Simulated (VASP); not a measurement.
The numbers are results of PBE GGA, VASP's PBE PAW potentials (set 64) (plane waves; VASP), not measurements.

A VASP calculation is set up with these files.

File KPOINTS:
```
Automatic
0
gamma
 10 10 5
```

### POSCAR
```
PbI2
1.0
  1.7745617456  -3.0736650009   0.0000000000
  1.7745617456   3.0736650009   0.0000000000
  0.0000000000   0.0000000000   6.7835908274
Pb I
1 2
Cart
  1.7745617456  -3.0736650009   0.0000000000
  1.7745617456   1.0245570494   2.1759521508
  1.7745617456  -1.0245570494   4.6076386766
```

INCAR:
```
! general
SYSTEM =PbI2
PREC   =Accurate
ENCUT  =500   ! plane-wave cut-off (eV)
LREAL  =.False.
LASPH  =.True.

! electronic loop
EDIFF  =1E-6
NELM   =100
ALGO   =Normal   ! blocked Davidson
LMAXMIX=4   ! l cut-off of mixed one-centre charges

! smearing
ISMEAR =1
SIGMA  =0.1   ! width (eV)

! functional
GGA    =PE

! ions
IBRION =2   ! conjugate gradients
NSW    =40
ISIF   =3   ! ions, shape and volume
EDIFFG =-0.02   ! ionic stop
PSTRESS=300

! output
LWAVE  =.False.
LCHARG =.False.
```

POTCAR, in this order: Pb_d I (PBE.64 set). Program: vasp_std.

What VASP printed:

**OUTCAR**
```
 ion  position               nearest neighbor table
   1  0.000  0.000  0.000-   3 2.99   2 2.99   3 2.99   2 2.99   2 2.99   3 2.99
   2  0.333  0.667  0.321-   1 2.99   1 2.99   1 2.99   3 3.18   3 3.18   3 3.18
   3  0.667  0.333  0.679-   1 2.99   1 2.99   1 2.99   2 3.18   2 3.18   2 3.18
  LATTYP: Found a hexagonal cell.
 ALAT       =     3.5491528463
 C/A-ratio  =     1.9113267647
 Subroutine PRICEL returns:
 Original cell was already a primitive cell.
 Subroutine GETGRP returns: Found 12 space group operations
The static configuration has the point symmetry D_3d.
The dynamic configuration has the point symmetry D_3d.
 Subroutine INISYM returns: Found 12 space group operations
 Subroutine IBZKPT returns following result:
 Found     58 irreducible k-points:

 Following reciprocal coordinates:
            Coordinates               Weight
  0.000000  0.000000  0.000000      1.000000
  0.100000 -0.000000  0.000000      6.000000
  0.200000 -0.000000  0.000000      6.000000
  0.300000  0.000000  0.000000      6.000000
  0.400000  0.000000  0.000000      6.000000
  0.500000  0.000000  0.000000      3.000000
  0.100000  0.100000  0.000000      6.000000
  0.200000  0.100000  0.000000     12.000000
  0.300000  0.100000  0.000000     12.000000
  0.400000  0.100000  0.000000     12.000000
  0.200000  0.200000  0.000000      6.000000
  0.300000  0.200000  0.000000     12.000000
  0.400000  0.200000  0.000000      6.000000
  0.300000  0.300000  0.000000      6.000000
  0.000000  0.000000  0.200000      2.000000
  0.100000 -0.000000  0.200000      6.000000
 -0.000000  0.100000  0.200000      6.000000
  0.200000 -0.000000  0.200000      6.000000
 -0.000000  0.200000  0.200000      6.000000
  0.300000  0.000000  0.200000      6.000000
  0.000000  0.300000  0.200000      6.000000
  0.400000  0.000000  0.200000      6.000000
...
```

### OSZICAR
```
       N       E                     dE             d eps       ncg     rms          rms(c)
DAV:   1     0.243706587394E+03    0.24371E+03   -0.12631E+04  2088   0.152E+03
DAV:   2     0.174956146825E+02   -0.22621E+03   -0.22064E+03  2244   0.371E+02
DAV:   3    -0.419399749192E+01   -0.21690E+02   -0.20805E+02  2716   0.116E+02
DAV:   4    -0.507953483512E+01   -0.88554E+00   -0.88178E+00  2868   0.226E+01
DAV:   5    -0.509786353617E+01   -0.18329E-01   -0.18325E-01  2728   0.327E+00    0.116E+01
DAV:   6    -0.503520102457E+01    0.62663E-01   -0.11686E-01  3140   0.334E+00    0.709E+00
DAV:   7    -0.502772738471E+01    0.74736E-02   -0.10582E-01  2420   0.215E+00    0.502E-01
DAV:   8    -0.502644551573E+01    0.12819E-02   -0.13407E-02  2294   0.958E-01    0.347E-01
DAV:   9    -0.502629858987E+01    0.14693E-03   -0.11282E-03  2700   0.269E-01    0.171E-01
DAV:  10    -0.502631731193E+01   -0.18722E-04   -0.13373E-04  2438   0.814E-02    0.490E-02
DAV:  11    -0.502631982209E+01   -0.25102E-05   -0.20872E-05  2704   0.388E-02    0.600E-03
DAV:  12    -0.502632030627E+01   -0.48418E-06   -0.26452E-06  2224   0.141E-02
   1 F= 0.88300014E+01 E0= 0.88297141E+01  d E =0.883000E+01
       N       E                     dE             d eps       ncg     rms          rms(c)
DAV:   1    -0.525512946443E+01   -0.22881E+00   -0.15794E+00  2670   0.190E+01    0.124E+00
DAV:   2    -0.522516613150E+01    0.29963E-01   -0.78087E-02  2708   0.460E+00    0.465E-01
DAV:   3    -0.521785333877E+01    0.73128E-02   -0.22716E-02  2690   0.245E+00    0.218E-01
DAV:   4    -0.521774055573E+01    0.11278E-03   -0.77449E-04  2496   0.255E-01    0.223E-01
DAV:   5    -0.521767255551E+01    0.68000E-04   -0.26102E-04  2912   0.212E-01    0.513E-02
DAV:   6    -0.521766664843E+01    0.59071E-05   -0.58134E-05  2692   0.109E-01    0.201E-02
DAV:   7    -0.521766649276E+01    0.15567E-06   -0.13313E-06  1430   0.114E-02
   2 F= 0.88284634E+01 E0= 0.88283822E+01  d E =-.153803E-02
       N       E                     dE             d eps       ncg     rms          rms(c)
DAV:   1    -0.514656469276E+01    0.71102E-01   -0.26988E-01  2670   0.767E+00    0.519E-01
DAV:   2    -0.514133754913E+01    0.52271E-02   -0.13711E-02  2706   0.197E+00    0.192E-01
DAV:   3    -0.514009776575E+01    0.12398E-02   -0.38552E-03  2678   0.101E+00    0.877E-02
DAV:   4    -0.514008345397E+01    0.14312E-04   -0.13744E-04  2508   0.105E-01    0.909E-02
DAV:   5    -0.514008095295E+01    0.25010E-05   -0.52336E-05  2936   0.971E-02    0.169E-02
DAV:   6    -0.514008130130E+01   -0.34835E-06   -0.10261E-05  2540   0.480E-02    0.860E-03
DAV:   7    -0.514008131394E+01   -0.12639E-07   -0.26289E-07  1094   0.477E-03
   3 F= 0.88269661E+01 E0= 0.88267441E+01  d E =-.303532E-02
       N       E                     dE             d eps       ncg     rms          rms(c)
DAV:   1    -0.507843581728E+01    0.61645E-01   -0.42561E-01  2434   0.738E+00    0.512E-01
DAV:   2    -0.507455052014E+01    0.38853E-02   -0.23087E-02  2576   0.184E+00    0.262E-01
DAV:   3    -0.507336455549E+01    0.11860E-02   -0.24207E-03  2760   0.725E-01    0.875E-02
DAV:   4    -0.507318684637E+01    0.17771E-03   -0.38489E-04  3218   0.291E-01    0.489E-02
DAV:   5    -0.507317495612E+01    0.11890E-04   -0.35785E-05  3212   0.682E-02    0.313E-02
DAV:   6    -0.507317502791E+01   -0.71792E-07   -0.59058E-06  2352   0.255E-02
   4 F= 0.88257447E+01 E0= 0.88254826E+01  d E =-.122141E-02
       N       E                     dE             d eps       ncg     rms          rms(c)
DAV:   1    -0.509563666091E+01   -0.22462E-01   -0.42959E-02  2468   0.237E+00    0.163E-01
DAV:   2    -0.509525148895E+01    0.38517E-03   -0.23133E-03  2564   0.581E-01    0.835E-02
DAV:   3    -0.509512944157E+01    0.12205E-03   -0.24203E-04  2754   0.230E-01    0.283E-02
DAV:   4    -0.509510779578E+01    0.21646E-04   -0.39746E-05  3218   0.939E-02    0.153E-02
DAV:   5    -0.509510485592E+01    0.29399E-05   -0.26522E-06  1742   0.209E-02    0.864E-03
DAV:   6    -0.509510409436E+01    0.76156E-06   -0.15616E-06  1296   0.133E-02
   5 F= 0.88254100E+01 E0= 0.88251589E+01  d E =-.155611E-02
```

File OUTCAR:
```
------------------------ aborting loop because EDIFF is reached ----------------------------------------
  FORCE on cell =-STRESS in cart. coord.  units (eV):
  Direction    XX          YY          ZZ          XY          YZ          ZX
  --------------------------------------------------------------------------------------
  Total       13.9319421     13.9324782     13.9254793      0.0000000      0.0000000      0.0000000
  in kB      300.2462845    300.2578382    300.1070037      0.0000000      0.0000000      0.0000000
  external PRESSURE =       0.2037088 kB  Pullay stress =     300.0000000 kB
  volume of cell :       74.34
      direct lattice vectors                 reciprocal lattice vectors
     1.772953844 -3.070905221  0.000000000     0.282015238 -0.162818441  0.000000000
     1.772953844  3.070905221  0.000000000     0.282015238  0.162818441 -0.000000000
     0.000000000  0.000000000  6.827327944    -0.000000000 -0.000000000  0.146470187
  FREE ENERGIE OF THE ION-ELECTRON SYSTEM (eV)
  ---------------------------------------------------
  free  energy   TOTEN  =        -5.0951040944 eV

  energy  without entropy=       -5.0958574206  energy(sigma->0) =       -5.09535520
  enthalpy is  TOTEN    =         8.8254100113 eV   P V=       13.9205141056

 reached required accuracy - stopping structural energy minimisation
```
(Selected blocks of OUTCAR.)

**CONTCAR**
```
PbI2
   1.00000000000000
     1.7729538442440196   -3.0709052212048613    0.0000000000000000
     1.7729538442440196    3.0709052212048613    0.0000000000000000
     0.0000000000000000    0.0000000000000000    6.8273279441232546
  Pb              I
     1     2
Direct
     0.0000000000000000    0.0000000000000000    1.0000000000000000
     0.3333330000000032    0.6666669999999968    0.3187996863291852
     0.6666669999999968    0.3333330000000032    0.6812003136708149
```

### OUTCAR
```
 val. band max:        9.9566607118   @ k =   0.3000   0.2000   0.4000

 cond. band min:      10.0616207016   @ k =   0.2000  -0.0000   0.2000


 Fermi energy:        10.0281110016

 k-point     1 :       0.0000    0.0000    0.0000
  band No.  band energies     occupation
      1      -7.5004      2.00000
      2      -7.4828      2.00000
      3      -7.4828      2.00000
      4      -7.3231      2.00000
      5      -7.3229      2.00000
      6      -6.0404      2.00000
      7      -4.0666      2.00000
      8      -0.8558      2.00000
      9       7.2119      2.00000
     10       7.5359      2.00000
     11       8.9374      2.00000
     12       8.9374      2.00000
     13       9.5232      2.00000
     14       9.5233      2.00000
     15      14.0988      0.00000
     16      14.8973      0.00000
     17      14.8975      0.00000
     18      15.9566      0.00000

 k-point     2 :       0.1000   -0.0000    0.0000
  band No.  band energies     occupation
      1      -7.4969      2.00000
      2      -7.4801      2.00000
      3      -7.4609      2.00000
      4      -7.3491      2.00000
      5      -7.3261      2.00000
      6      -5.9087      2.00000
      7      -3.9416      2.00000
      8      -0.7156      2.00000
      9       6.8943      2.00000
     10       7.1631      2.00000
     11       8.4682      2.00000
     12       8.5449      2.00000
     13       9.4019      2.00000
     14       9.5893      2.00000
     15      13.6622      0.00000
     16      14.3648      0.00000
     17      14.7206      0.00000
     18      15.5739      0.00000

 k-point     3 :       0.2000   -0.0000    0.0000
  band No.  band energies     occupation
      1      -7.5338      2.00000
      2      -7.4422      2.00000
      3      -7.4047      2.00000
      4      -7.3985      2.00000
      5      -7.3327      2.00000
      6      -5.5219      2.00000
      7      -3.6093      2.00000
      8      -0.3059      2.00000
      9       5.5738      2.00000
...
```

Without a dispersion term in the relaxation, distances and binding between the weakly bound layers, chains or molecules are unreliable, and so is what depends on them. Unless said otherwise, spin-orbit coupling is left out, though it shifts the bands of the heavy elements here.

The compound is PbI2 in the 1T layered structure. This run relaxes it under an external pressure of 30 GPa. Symmetry was kept, so distortions that lower it aren't found.
